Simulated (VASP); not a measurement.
Given:

```
CeO2
1.0
    3.60141     0.00000     0.00000
   -1.80071     3.11892     0.00000
    0.00000     0.00000     4.71138
Ce O
1 2
Direct
  0.00000   0.00000   0.00000
  0.33333   0.66667   0.19118
  0.66667   0.33333   0.80882
```

Method: r2SCAN meta-GGA, VASP's PBE PAW potentials (set 64) (plane waves; VASP 6.6.1). Run with 520 eV cut-off, 8×8×5 Γ-centred mesh, tetrahedra with Blöchl corrections, potentials Ce O.

The path is coarsely sampled, so an indirect gap can come out somewhat too large.

**Question.** Tabulate the total density of states (states/eV per cell) up to 2.11 eV against energy (eV; zero at the valence-band maximum or, without a gap, the Fermi level).

**Answer.** 
```
E (eV)  DOS (states/eV)
------  ---------------
-9.91              0.00
-9.53              0.00
-9.14              0.00
-8.76              0.00
-8.37              0.00
-7.99              0.00
-7.60              0.00
-7.22              0.00
-6.83              0.00
-6.45              0.00
-6.06              0.00
-5.68              0.00
-5.29              0.00
-4.91              0.00
-4.53              0.00
-4.14              0.00
-3.76              0.00
-3.37              0.00
-2.99              0.40
-2.60              1.76
-2.12              3.76
-1.74              3.84
-1.35              1.93
-0.97              4.04
-0.58              4.57
-0.20              10.3
0.19               0.00
0.57               0.00
0.96               0.00
1.34               0.00
1.72               0.00
2.11               0.00
```
The conduction band is left out: the run had only four empty bands, too few for the seven of the Ce 4f shell.
Within 2 eV below the valence-band maximum the largest weight inside VASP's projection spheres is O p.

The structure was generated: CeO2 was put into the CdI2 type (P-3m1), which need not be its known phase. It was relaxed first, which changed the volume by +6 %. The run is not spin-polarised, so no magnetic state was tried.
